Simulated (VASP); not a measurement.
Level of theory: PBE GGA, VASP's PBE PAW potentials (set 64) (plane waves; VASP).

Input for VASP

KPOINTS:
```
Automatic mesh
0
Gamma
16 16 16
0 0 0
```

### POSCAR
```
VN
1
    0.0000000000     2.0055525690     2.0055525690
    2.0055525690     0.0000000000     2.0055525690
    2.0055525690     2.0055525690     0.0000000000
V N
1 1
Direct
  0.0000000000   0.0000000000   0.0000000000
  0.5000000000   0.5000000000   0.5000000000
```

### INCAR
```
SYSTEM=VN
PREC=Accurate; ENCUT=620; LREAL=.FALSE.
LASPH=.TRUE.
EDIFF=1E-6; NELM=100; ALGO=Normal
LMAXMIX=4
ISMEAR=1; SIGMA=0.1
GGA=PE
IBRION=2; NSW=40; ISIF=3
EDIFFG=-0.02; PSTRESS=450
LWAVE=.FALSE.; LCHARG=.FALSE.
```

POTCAR, in this order: V_sv N (PBE.64 set). Program: vasp_std.

Energy and stress use the plane-wave basis of the starting cell.

Q: Predict the energy per atom (σ→0), volume per atom, band gap (on the k-mesh).

A: 
```json
{
 "energy per atom (σ→0)": "-9532 meV/atom",
 "band gap (on the k-mesh)": "none (metal, semimetal or under 0.01 eV)",
 "volume_per_atom": "7.81 Å³/atom"
}
```

**OSZICAR**
```
...
   3 F= -.14678398E+02 E0= -.14678359E+02  d E =-.251564E-01
       N       E                     dE             d eps       ncg     rms          rms(c)
DAV:   1    -0.190644412045E+02    0.45804E-02   -0.58076E-03  3785   0.126E+00    0.229E-01
DAV:   2    -0.190642552327E+02    0.18597E-03   -0.11342E-03  3775   0.561E-01    0.574E-02
DAV:   3    -0.190641973077E+02    0.57925E-04   -0.18480E-04  4292   0.178E-01    0.343E-02
DAV:   4    -0.190641901780E+02    0.71297E-05   -0.39051E-05  4065   0.863E-02    0.136E-02
DAV:   5    -0.190641904200E+02   -0.24202E-06   -0.19991E-06  2588   0.187E-02
   4 F= -.14678421E+02 E0= -.14678383E+02  d E =-.251797E-01
```

The compound is VN in the rock salt structure, which distorts at low temperature. This run relaxes it under an external pressure of 45 GPa. F and E0 in the OSZICAR include the pressure–volume term, while the energy per atom above leaves it out. Symmetry was kept, so distortions that lower it aren't found. The run is not spin-polarised, so no magnetic state was tried. VASP warned that the highest band is occupied, so more bands are needed.
